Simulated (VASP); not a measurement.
VASP input:

**INCAR**
```
SYSTEM = BaF2
PREC = Accurate
ENCUT = 520
EDIFF = 1E-6
NELM = 100
ALGO = Normal
LREAL = .FALSE.
LASPH = .TRUE.
ISMEAR = 0
SIGMA = 0.05
GGA = PE
LMAXMIX = 4
LWAVE = .FALSE.
LCHARG = .FALSE.
ISIF = 2
IBRION = 2
NSW = 40
EDIFFG = 0.01
```

KPOINTS:
```
Automatic mesh
0
Gamma
5 5 5
0 0 0
```

**POSCAR**
```
BaF2
1
    0.0000000000     3.1620000000     3.1620000000
    3.1620000000     0.0000000000     3.1620000000
    3.1620000000     3.1620000000     0.0000000000
Ba F
1 2
Direct
 -0.0110689437   0.0110689437   0.0268817204
  0.2500000000   0.2500000000   0.2500000000
  0.7500000000   0.7500000000   0.7500000000
```

POTCAR, in this order: Ba_sv F (PBE.64 set). Program: vasp_std.

Output

File standard output:
```
 POSCAR found type information on POSCAR BaF
 POSCAR found :  2 types and       3 ions
 Reading from existing POTCAR
 Reading from existing POTCAR
 LDA part: xc-table for (Slater+PW92), standard interpolation
 POSCAR, INCAR and KPOINTS ok, starting setup
 WAVECAR not read
 entering main loop
       N       E                     dE             d eps       ncg     rms          rms(c)
DAV:   1     0.155846595671E+03    0.15585E+03   -0.12964E+04  1248   0.138E+03
DAV:   2    -0.121886151621E+02   -0.16804E+03   -0.16381E+03  1584   0.291E+02
DAV:   3    -0.187804645127E+02   -0.65918E+01   -0.65840E+01  1672   0.666E+01
DAV:   4    -0.189081053692E+02   -0.12764E+00   -0.12762E+00  1632   0.779E+00
DAV:   5    -0.189119510265E+02   -0.38457E-02   -0.38456E-02  1736   0.996E-01    0.845E+00
DAV:   6    -0.170799043910E+02    0.18320E+01   -0.10176E+01  1248   0.246E+01    0.415E+00
DAV:   7    -0.170729710154E+02    0.69334E-02   -0.36280E-01  1592   0.557E+00    0.207E+00
DAV:   8    -0.170906804636E+02   -0.17709E-01   -0.59538E-02  1504   0.296E+00    0.273E-01
DAV:   9    -0.170998738232E+02   -0.91934E-02   -0.14491E-02  1592   0.863E-01    0.151E-01
DAV:  10    -0.171025898065E+02   -0.27160E-02   -0.40149E-03  1296   0.460E-01    0.445E-02
DAV:  11    -0.171025712533E+02    0.18553E-04   -0.40569E-04  1696   0.160E-01    0.179E-02
DAV:  12    -0.171025939301E+02   -0.22677E-04   -0.61761E-05  1264   0.606E-02    0.259E-03
DAV:  13    -0.171025942695E+02   -0.33948E-06   -0.98202E-07  1368   0.847E-03
   1 F= -.17102594E+02 E0= -.17102594E+02  d E =-.171026E+02
 curvature:   0.00 expect dE= 0.000E+00 dE for cont linesearch  0.000E+00
 trial: gam= 0.00000 g(F)=  0.104E-01 g(S)=  0.000E+00 ort = 0.000E+00 (trialstep = 0.100E+01)
 search vector abs. value=  0.104E-01
 bond charge predicted
       N       E                     dE             d eps       ncg     rms          rms(c)
DAV:   1    -0.171086729749E+02   -0.60790E-02   -0.17112E+00  1248   0.119E+01    0.200E-01
DAV:   2    -0.171118673505E+02   -0.31944E-02   -0.35291E-02  1648   0.173E+00    0.954E-02
DAV:   3    -0.171117955235E+02    0.71827E-04   -0.35883E-04  1728   0.157E-01    0.558E-02
DAV:   4    -0.171117610268E+02    0.34497E-04   -0.16031E-04  1688   0.146E-01    0.112E-02
DAV:   5    -0.171117659654E+02   -0.49386E-05   -0.30110E-05  1416   0.464E-02    0.724E-03
DAV:   6    -0.171117659896E+02   -0.24226E-07   -0.86599E-07  1088   0.120E-02
   2 F= -.17111766E+02 E0= -.17111766E+02  d E =-.917172E-02
 ZBRENT: can't locate minimum, use default step
 trial-energy change:   -0.009172  1 .order   -0.009179   -0.010355   -0.008003
 step:   4.0000(harm=  4.4024)  dis= 0.03328  next Energy=   -17.125387 (dE=-0.228E-01)
 bond charge predicted
       N       E                     dE             d eps       ncg     rms          rms(c)
DAV:   1    -0.170970717898E+02    0.14694E-01   -0.15404E+01  1248   0.355E+01    0.588E-01
DAV:   2    -0.171269290072E+02   -0.29857E-01   -0.33002E-01  1640   0.526E+00    0.298E-01
DAV:   3    -0.171261955481E+02    0.73346E-03   -0.39059E-03  1776   0.509E-01    0.169E-01
DAV:   4    -0.171258487706E+02    0.34678E-03   -0.11331E-03  1632   0.386E-01    0.499E-02
DAV:   5    -0.171258894130E+02   -0.40642E-04   -0.30900E-04  1496   0.165E-01    0.210E-02
DAV:   6    -0.171258906019E+02   -0.11890E-05   -0.22823E-05  1584   0.500E-02    0.743E-03
DAV:   7    -0.171258915748E+02   -0.97281E-06   -0.48049E-06  1448   0.208E-02
   3 F= -.17125892E+02 E0= -.17125892E+02  d E =-.232973E-01
 curvature:  -2.17 expect dE=-0.653E-03 dE for cont linesearch -0.479E-03
 trial: gam=-0.11697 g(F)=  0.301E-03 g(S)=  0.000E+00 ort = 0.151E-02 (trialstep = 0.160E+01)
 search vector abs. value=  0.887E-04
 reached required accuracy - stopping structural energy minimisation
```

OUTCAR:
```
------------------------ aborting loop because EDIFF is reached ----------------------------------------
  FORCE on cell =-STRESS in cart. coord.  units (eV):
  Direction    XX          YY          ZZ          XY          YZ          ZX
  --------------------------------------------------------------------------------------
  Total       -0.3950498     -0.3938896     -0.3932750     -0.0239884      0.0000000      0.0000000
  in kB      -10.0102933     -9.9808966     -9.9653208     -0.6078508      0.0000000      0.0000000
  external PRESSURE =      -9.9855035 kB  Pullay stress =       0.0000000 kB
  volume of cell :       63.23
      direct lattice vectors                 reciprocal lattice vectors
     0.000000000  3.162000000  3.162000000    -0.158127767  0.158127767  0.158127767
     3.162000000  0.000000000  3.162000000     0.158127767 -0.158127767  0.158127767
     3.162000000  3.162000000  0.000000000     0.158127767  0.158127767 -0.158127767
 POSITION                                       TOTAL-FORCE (eV/Angst)
 -----------------------------------------------------------------------------------
      0.05344      3.18300      3.16200        -0.056245     -0.016872      0.000000
      1.61428      1.59550      1.58754         0.028122      0.008436     -0.023048
      4.77628      4.75750      4.73646         0.028122      0.008436      0.023048
 -----------------------------------------------------------------------------------
    total drift:                               -0.000560     -0.000103     -0.000002
  FREE ENERGIE OF THE ION-ELECTRON SYSTEM (eV)
  ---------------------------------------------------
  free  energy   TOTEN  =       -17.1258915748 eV

  energy  without entropy=      -17.1258915748  energy(sigma->0) =      -17.12589157

 reached required accuracy - stopping structural energy minimisation
```
(Selected blocks of OUTCAR.)

### Question
Read input and log: which fault does this run have?
A. a metal was run with a tiny SIGMA on a coarse mesh
B. EDIFFG is positive, so the stop tests the energy change and not the forces
C. Methfessel-Paxton smearing was used on a material with a gap
D. the tetrahedron method needs a mesh, and KPOINTS holds a single point

### Answer
B, EDIFFG is positive, so the stop tests the energy change and not the forces. The run ends without an error. Against the sound run, the energy per atom (σ→0) stays essentially unchanged; the pressure rises by 0.02 GPa; the largest force goes up by 0.050 eV/Å; the band gap hardly moves.

To mend it, set EDIFFG = -0.01.

The mended run (PBE GGA, plane waves, VASP's PBE PAW potentials (set 64)) converges, and its OSZICAR ends with
```
   7 F= -.17126655E+02 E0= -.17126655E+02  d E =-.215043E-03
```

The compound is BaF2 in the fluorite structure. In the starting cell atoms are displaced from their ideal sites.
